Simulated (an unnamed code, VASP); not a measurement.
# Cross-check of AlGaN2 between VASP and the unnamed code, part 2 of 2

Wanted: the spread between two codes on one cell, functional and k mesh. Of the first pair: The structure shown is the start of the unnamed-code relaxation below; VASP solves that cell, so the two are compared at the walk's first step.

VASP 6.6.1 and the unnamed code.

So far: Set-up; the unnamed code: relaxation, LDA.

## (3) VASP: single point, LDA, start cell, pair 1

Level of this step: LDA; plane waves and PAW (Al, N, Ga_d) (VASP).

The same cell, functional (in two slightly different forms), mesh and smearing now go to VASP, with its own data sets.

Lines of VASP's logs that name or quote its potential files are left out.

Input file INCAR:

```
SYSTEM = AlGaN2
PREC = Accurate
ENCUT = 520
EDIFF = 1E-06
NELM = 120
ISMEAR = -1
SIGMA = 0.02
LREAL = .FALSE.
ALGO = Normal
GGA = PW92
NBANDS = 68
LORBIT = 11
LWAVE = .FALSE.
LCHARG = .FALSE.
ISIF = 2
LASPH = .TRUE.
GGA_COMPAT = .FALSE.
EFERMI = MIDGAP
KPAR = 4
```

Input file POSCAR:

```
AlGaN2
1.0
    3.1132080000      0.0000000000      0.0000000000
    0.0000000000      3.1132080000      0.0000000000
    0.0000000000      0.0000000000     17.9028920000
Al N Ga
4 8 4
Direct
    0.0000000000      0.0000000000      0.0000000000
    0.5000000000      0.5000000000      0.1209234240
    0.0000000000      0.0000000000      0.2418468480
    0.5000000000      0.5000000000      0.3627702720
    0.5000000000      0.0000000000      0.0604617399
    0.0000000000      0.5000000000      0.1813851639
    0.5000000000      0.0000000000      0.3023085879
    0.0000000000      0.5000000000      0.4232320119
    0.5000000000      0.0000000000      0.5482319840
    0.0000000000      0.5000000000      0.6773085600
    0.5000000000      0.0000000000      0.8063851360
    0.0000000000      0.5000000000      0.9354617120
    0.0000000000      0.0000000000      0.4836936960
    0.5000000000      0.5000000000      0.6127702720
    0.0000000000      0.0000000000      0.7418468480
    0.5000000000      0.5000000000      0.8709234240
```

Input file KPOINTS:

```
Automatic mesh
0
Gamma
8 8 2
0 0 0
```

The projector-augmented-wave data sets are Al, N and Ga_d (LDA family, release 64).

On the command line:

```bash
> mpirun -np 4 vasp_std
```

Numbers of over 12 decimals in the logs are rounded to 6 here.

What it wrote:

```text
[banner, memory and clock lines left out]
running    4 mpi-ranks, on    1 nodes
 distrk:  each k-point on    1 cores,    4 groups
 distr:  one band on    1 cores,    1 groups

 POSCAR found type information on POSCAR AlN Ga
 POSCAR found :  3 types and      16 ions
|                                                                             |
|               ----> ADVICE to this user running VASP <----                  |
|                                                                             |
|     You enforced a specific xc type in the INCAR file but a different       |
|     [... a line on the potential file left out ...]
|     I HOPE YOU KNOW WHAT YOU ARE DOING!                                     |
|                                                                             |

 LDA part: xc-table for (Slater(with rela. corr.)+PW92), standard interpolation
 POSCAR, INCAR and KPOINTS ok, starting setup
 FFT: planning ... GRIDC
 FFT: planning ... GRID_SOFT
 FFT: planning ... GRID
 WAVECAR not read
 entering main loop
       N       E                     dE             d eps       ncg     rms          rms(c)
DAV:   1     0.125348987261E+04    0.12535E+04   -0.43752E+04  7800   0.231E+03
DAV:   2     0.167750734826E+03   -0.10857E+04   -0.10080E+04  7128   0.689E+02
DAV:   3    -0.111788145951E+03   -0.27954E+03   -0.26493E+03  8080   0.226E+02
DAV:   4    -0.138488678352E+03   -0.26701E+02   -0.26360E+02  8888   0.744E+01
DAV:   5    -0.139577928703E+03   -0.10893E+01   -0.10854E+01  9296   0.152E+01    0.230E+01
DAV:   6    -0.121104286625E+03    0.18474E+02   -0.62905E+01 11112   0.560E+01    0.707E+00
DAV:   7    -0.121425084613E+03   -0.32080E+00   -0.76896E+00  8348   0.108E+01    0.544E+00
DAV:   8    -0.121223916744E+03    0.20117E+00   -0.94132E-01  9864   0.782E+00    0.140E+00
DAV:   9    -0.121168647120E+03    0.55270E-01   -0.24186E-01 10976   0.534E+00    0.491E-01
DAV:  10    -0.121170533036E+03   -0.18859E-02   -0.28326E-02  8140   0.985E-01    0.229E-01
DAV:  11    -0.121170660710E+03   -0.12767E-03   -0.37278E-03 10248   0.833E-01    0.787E-02
DAV:  12    -0.121170608844E+03    0.51865E-04   -0.66607E-04 10040   0.383E-01    0.443E-02
DAV:  13    -0.121170631095E+03   -0.22251E-04   -0.27416E-04  9252   0.906E-02    0.209E-02
DAV:  14    -0.121170630347E+03    0.74751E-06   -0.15574E-05 10120   0.832E-02    0.124E-02
DAV:  15    -0.121170629378E+03    0.96987E-06   -0.45905E-06  7948   0.391E-02
   1 F= -.12117063E+03 E0= -.12117063E+03  d E =0.000000E+00
```

OUTCAR, selected parts (step 3):

```text
ion  position               nearest neighbor table
   1  0.000  0.000  0.000-   5 1.90   5 1.90  12 1.94  12 1.94   2 3.09   2 3.09   2 3.09   2 3.09

  LATTYP: Found a simple tetragonal cell.
 ALAT       =     3.1132080000
 C/A-ratio  =     5.7506250787

 Subroutine GETGRP returns: Found  4 space group operations
 (whereof  4 operations were pure point group operations)

The static configuration has the point symmetry C_2v.

 Found     50 irreducible k-points:

   k-points           NKPTS =     50   k-points in BZ     NKDIM =     50   number of bands    NBANDS=     68

   dimension x,y,z NGX =    24 NGY =   24 NGZ =  140
   dimension x,y,z NGXF=    48 NGYF=   48 NGZF=  280

   ENCUT  =  520.0 eV  38.22 Ry    6.18 a.u.   5.79  5.79 33.29*2*pi/ulx,y,z

   NELECT =     104.0000    total number of electrons

 k-points in reciprocal lattice and weights: Automatic mesh
   0.00000000  0.00000000  0.00000000       0.008
   0.12500000  0.00000000  0.00000000       0.016
   0.00000000  0.12500000  0.00000000       0.016
   0.25000000  0.00000000  0.00000000       0.016
   0.00000000  0.25000000  0.00000000       0.016
   0.37500000  0.00000000  0.00000000       0.016
   0.00000000  0.37500000  0.00000000       0.016
   0.50000000  0.00000000  0.00000000       0.008
   0.00000000  0.50000000  0.00000000       0.008
[...]
-0.37500000  0.50000000  0.50000000       0.016
   0.50000000  0.50000000  0.50000000       0.008

 average (electrostatic) potential at core
       1 -70.7675       2 -70.8424       3 -70.8349       4 -70.7955       5 -60.8207
       6 -60.8027       7 -60.7983       8 -61.0385       9 -60.9911      10 -60.9969
      11 -60.9948      12 -60.7476      13 -63.9161      14 -63.7547      15 -63.7515
      16 -63.7765

 E-fermi :   7.1162

 k-point     1 :       0.0000    0.0000    0.0000
  band No.  band energies     occupation
    ...
     48       5.2887      2.00000
     49       5.3166      2.00000
     50       5.5205      2.00000
     51       5.8975      2.00000
     52       5.9074      2.00000
     53       8.3250      0.00000
     54       8.4589      0.00000
     55       9.4577      0.00000
     56       9.6677      0.00000
     57       9.8171      0.00000
    ...

 k-point     2 :       0.1250    0.0000    0.0000
  band No.  band energies     occupation
    ...
     48       5.0167      2.00000
     49       5.3062      2.00000
     50       5.4057      2.00000
     51       5.4845      2.00000
     52       5.8756      2.00000
     53       9.0177      0.00000
     54       9.0807      0.00000
     55       9.9918      0.00000
     56       9.9994      0.00000
     57      10.2170      0.00000
    ...

 k-point     3 :       0.0000    0.1250    0.0000
  band No.  band energies     occupation
    ...
     48       5.0041      2.00000
     49       5.3341      2.00000
     50       5.3914      2.00000
     51       5.4977      2.00000
     52       5.8851      2.00000
     53       9.0135      0.00000
     54       9.1040      0.00000
     55       9.9779      0.00000
     56      10.0311      0.00000
     57      10.1966      0.00000
    ...

  Total       -2.5257141     -2.0770506     -5.3757815      0.0000000      0.0000000      0.0000000
  in kB      -23.3214366    -19.1786568    -49.6378231      0.0000000      0.0000000      0.0000000
  external PRESSURE =     -30.7126389 kB  Pullay stress =       0.0000000 kB

  energy-cutoff  :      520.00
  volume of cell :      173.52
      direct lattice vectors                 reciprocal lattice vectors
     3.113208000  0.000000000  0.000000000     0.321212074  0.000000000  0.000000000
     0.000000000  3.113208000  0.000000000     0.000000000  0.321212074  0.000000000
     0.000000000  0.000000000 17.902892000     0.000000000  0.000000000  0.055856897

 POSITION                                       TOTAL-FORCE (eV/Angst)
 -----------------------------------------------------------------------------------
      0.00000      0.00000      0.00000         0.000000      0.000000     -1.182313
      1.55660      1.55660      2.16488         0.000000      0.000000      0.011191
      0.00000      0.00000      4.32976         0.000000      0.000000      0.010262
      1.55660      1.55660      6.49464         0.000000      0.000000      0.032873
      1.55660      0.00000      1.08244         0.000000      0.000000     -0.004077
      0.00000      1.55660      3.24732         0.000000      0.000000     -0.007703
      1.55660      0.00000      5.41220         0.000000      0.000000      0.029687
      0.00000      1.55660      7.57708         0.000000      0.000000     -1.096398
      1.55660      0.00000      9.81494         0.000000      0.000000      0.053395
      0.00000      1.55660     12.12578         0.000000      0.000000     -0.003219
      1.55660      0.00000     14.43663         0.000000      0.000000     -0.021588
      0.00000      1.55660     16.74747         0.000000      0.000000      0.997167
      0.00000      0.00000      8.65952         0.000000      0.000000      1.176990
      1.55660      1.55660     10.97036         0.000000      0.000000      0.000472
      0.00000      0.00000     13.28120         0.000000      0.000000      0.004305
      1.55660      1.55660     15.59205         0.000000      0.000000     -0.001044
 -----------------------------------------------------------------------------------
    total drift:                                0.000000      0.000000     -0.001089

  FREE ENERGIE OF THE ION-ELECTRON SYSTEM (eV)
  ---------------------------------------------------
  free  energy   TOTEN  =      -121.1706293776 eV

  energy  without entropy=     -121.1706293776  energy(sigma->0) =     -121.17062938

 total charge
# of ion       s       p       d       tot
------------------------------------------
    1        0.373   0.436   0.000   0.809
    2        0.375   0.453   0.000   0.828
    3        0.376   0.453   0.000   0.828
    4        0.378   0.453   0.000   0.830
    5        1.211   2.601   0.000   3.811
    6        1.210   2.603   0.000   3.813
    7        1.210   2.603   0.000   3.813
    8        1.210   2.578   0.000   3.788
    9        1.209   2.505   0.000   3.713
   10        1.210   2.501   0.000   3.711
   11        1.209   2.502   0.000   3.711
   12        1.207   2.529   0.000   3.736
   13        0.806   0.977  10.211  11.994
   14        0.802   0.934  10.188  11.925
   15        0.802   0.934  10.189  11.925
   16        0.799   0.933  10.189  11.921
--------------------------------------------------
tot         14.387  25.994  40.777  81.158

[... 3 further parts left out ...]
```

The run ends at a pressure of -3.07 GPa, with forces up to 1.2 eV/Å.

## (4) Comparison

Known differences besides the potentials themselves: the cutoff is 420 eV in the unnamed code and 520 eV in VASP; VASP's log shows a relativistic correction to its local exchange, the unnamed code's none. Total energies have different zeros and are not compared.

Forces on 7 of the 16 atoms, those with the largest forces and the largest differences (eV/Å; atoms numbered as in POSCAR):

```tsv
atom	unnamed code x, y, z	VASP x, y, z
Al1	0.000, 0.000, -1.180	0.000, 0.000, -1.182
Al4	0.000, 0.000, 0.038	0.000, 0.000, 0.033
N7	0.000, 0.000, 0.028	0.000, 0.000, 0.030
N8	0.000, 0.000, -1.057	0.000, 0.000, -1.096
N9	0.000, 0.000, 0.054	0.000, 0.000, 0.053
N12	0.000, 0.000, 0.961	0.000, 0.000, 0.997
Ga13	0.000, 0.000, 1.166	0.000, 0.000, 1.177
```

The forces differ by 7.9 meV/Å r.m.s., which is 2.5 % of the r.m.s. force of 0.322 eV/Å (both taken over all components).

## (5) the unnamed code: relaxation, LDA

This run makes the geometry at which the two programs are then compared. The cell compared in this pair holds 170.23 Å³, against 173.52 Å³ for the pair before.

The structure compared here is the end of the unnamed-code relaxation.

This is the run of step 2 again, met here at its other cell.

## (6) VASP: single point, LDA, cell relaxed in part, pair 2

The same cell, functional (in two slightly different forms), mesh and smearing now go to VASP, with its own data sets.

Edit INCAR of step 3 so:

```diff
@@ -2,3 +2,3 @@
 PREC = Accurate
-ENCUT = 520
+ENCUT = 600
 EDIFF = 1E-06
```

Input file POSCAR:

```
AlGaN2
1.0
    3.1132077646      0.0000000000      0.0000000000
    0.0000000000      3.1132077646      0.0000000000
    0.0000000000      0.0000000000     17.5638624750
Al N Ga
4 8 4
Direct
    1.0000000000      0.0000000000      0.9970096673
    0.5000000000      0.5000000000      0.1185253078
    1.0000000000      0.0000000000      0.2401689254
    0.5000000000      0.5000000000      0.3616845658
    0.5000000000      0.0000000000      0.0577026358
    1.0000000000      0.5000000000      0.1793471166
    0.5000000000      0.0000000000      0.3009915974
    1.0000000000      0.5000000000      0.4217832624
    0.5000000000      0.0000000000      0.5509204573
    1.0000000000      0.5000000000      0.6793471166
    0.5000000000      0.0000000000      0.8077737758
    1.0000000000      0.5000000000      0.9369109707
    1.0000000000      0.0000000000      0.4865779280
    0.5000000000      0.5000000000      0.6151248249
    1.0000000000      0.0000000000      0.7435694082
    0.5000000000      0.5000000000      0.8721163052
```

KPOINTS is that of step 3.

On the command line:

```bash
> mpirun -np 4 vasp_std
```

What it wrote:

```text
[banner, memory and clock lines left out]
running    4 mpi-ranks, on    1 nodes
[...]
[... a notice as in an earlier step ...]

 LDA part: xc-table for (Slater(with rela. corr.)+PW92), standard interpolation
 POSCAR, INCAR and KPOINTS ok, starting setup
[...]
entering main loop
       N       E                     dE             d eps       ncg     rms          rms(c)
DAV:   1     0.133644199617E+04    0.13364E+04   -0.47845E+04  4724   0.255E+03
DAV:   2     0.205730039736E+03   -0.11307E+04   -0.10487E+04  4120   0.744E+02
DAV:   3    -0.109364232880E+03   -0.31509E+03   -0.29859E+03  4920   0.244E+02
DAV:   4    -0.138623556676E+03   -0.29259E+02   -0.28854E+02  5052   0.794E+01
[...]
DAV:  14    -0.121306364462E+03    0.10961E-05   -0.31176E-05  5768   0.148E-01    0.134E-02
DAV:  15    -0.121306363395E+03    0.10665E-05   -0.92793E-06  5532   0.333E-02    0.431E-03
DAV:  16    -0.121306363424E+03   -0.28649E-07   -0.36477E-06  3784   0.244E-02
   1 F= -.12130636E+03 E0= -.12130636E+03  d E =0.000000E+00
```

OUTCAR, selected parts (step 6):

```text
  Total        0.6277582      0.6277582      0.6084864      0.0000000      0.0000000      0.0000000
  in kB        5.9083572      5.9083572      5.7269738      0.0000000      0.0000000      0.0000000
  external PRESSURE =       5.8478961 kB  Pullay stress =       0.0000000 kB

 POSITION                                       TOTAL-FORCE (eV/Angst)
 -----------------------------------------------------------------------------------
      0.00000      0.00000     17.51134         0.000000      0.000000      0.003881
      1.55660      1.55660      2.08176         0.000000      0.000000      0.000216
      0.00000      0.00000      4.21829         0.000000      0.000000     -0.000216
      1.55660      1.55660      6.35258         0.000000      0.000000     -0.003881
      1.55660      0.00000      1.01348         0.000000      0.000000     -0.000526
      0.00000      1.55660      3.15003         0.000000      0.000000     -0.000000
      1.55660      0.00000      5.28658         0.000000      0.000000      0.000526
      0.00000      1.55660      7.40814         0.000000      0.000000     -0.028775
      1.55660      0.00000      9.67629         0.000000      0.000000     -0.001027
      0.00000      1.55660     11.93196         0.000000      0.000000     -0.000000
      1.55660      0.00000     14.18763         0.000000      0.000000      0.001027
      0.00000      1.55660     16.45578         0.000000      0.000000      0.028775
      0.00000      0.00000      8.54619         0.000000      0.000000     -0.002861
      1.55660      1.55660     10.80397         0.000000      0.000000     -0.000227
      0.00000      0.00000     13.05995         0.000000      0.000000      0.000227
      1.55660      1.55660     15.31773         0.000000      0.000000      0.002861
 -----------------------------------------------------------------------------------
    total drift:                                0.000000      0.000000     -0.000300

  FREE ENERGIE OF THE ION-ELECTRON SYSTEM (eV)
  ---------------------------------------------------
  free  energy   TOTEN  =      -121.3063634237 eV

  energy  without entropy=     -121.3063634237  energy(sigma->0) =     -121.30636342

[... 3 further parts left out ...]
[key lines of the parts left out:]
E-fermi :   7.2234
```

The run ends at a pressure of 0.58 GPa, with forces up to 0.029 eV/Å.

## (7) Side by side

What differs besides the data sets and the points named for the pairs above, as far as they apply: the cutoff is 420 eV in the unnamed code and 600 eV in VASP; the unnamed code's pressure holds a Pulay correction, VASP's none. Total energies have different zeros and are not compared.

Compared:

```tsv
quantity	unnamed code	VASP	difference
pressure (GPa)	0.02	0.58	-0.57
gap on the k mesh (eV)	2.678	2.692	-0.015
```

The largest component of a force difference here is 29 meV/Å. A gap on the mesh is an upper bound, since the band edges may lie between its points.

## (8) What came out

```
r.m.s. force difference (single point, LDA, start cell, pair 1)                   : 2.5 % of the r.m.s. force
difference in gap on the k mesh (single point, LDA, cell relaxed in part, pair 2) : -0.015 eV
difference in pressure (single point, LDA, cell relaxed in part, pair 2)          : -0.57 GPa
```

What this shows: The r.m.s. force difference is 2.5 % of the r.m.s. force (single point, LDA, start cell, pair 1), within the 3 % picked in this series as the mark of a large difference. How closely two codes agree says nothing of how well the functional describes the real material.

[Lines on the potential files, build, host, timing and source positions are cut from VASP's logs without a mark.]

[Logs are printed without paths, hosts, clocks, repeated set-up lines and the standing remarks that a program may print on its own settings, such as how far it seeks lower states.]

[Hosts, paths, dates, database ids (printed as entryN), source tags and the programs' standing remarks are cut or masked in the printed files.]

[VASP runs that did not converge can be left out without a line of their own.]
